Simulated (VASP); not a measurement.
```
CELL_PARAMETERS angstrom
      1.90129    -3.28331     0.00000
      1.90129     3.28331     0.00000
      0.00000     0.00000     6.31069
ATOMIC_POSITIONS crystal
  Sn 0.00000 0.00000 0.00000
  Se 0.33333 0.66667 0.25000
  Se 0.68830 0.35497 0.75000
```

The base run (VASP): PBE GGA, plane waves, VASP's PBE PAW potentials (set 64). Settings: 400 eV cut-off, 6×6×3 Γ-centred mesh, Gaussian smearing of 0.050 eV, potentials Sn_d Se.

The base run took about 30 core-seconds. Costs are core time on shared hosts, one run each; read them as rough ratios.

Pressures at a finite cut-off, here 400 eV in the base run, hold a Pulay part, which the rows that change only ENCUT test.

```tsv
setting	cost over the base run	electronic steps	bands	pressure (GPa)
ENCUT = 520, POTCAR Sn Se (PBE.64 set)	within a factor of 2	13	12	3.83
base run	reference	12	17	3.93
ENCUT = 520	within a factor of 2	12	17	3.96
ENCUT = 520, POTCAR Sn_d Se_GW (PBE.64 set)	within a factor of 2	12	17	3.92
ENCUT = 800	(withheld)	12	17	(withheld)
```

Q: Fill in the missing entries.

A: 
- ENCUT = 800, cost over the base run: about 2 times
- ENCUT = 800, pressure (GPa): 3.98

Left out are runs that failed, have no time on record or changed the cell.

The compound is SnSe2 in the 1T layered structure. The cell was not relaxed at this level, it is distorted from the ideal structure.
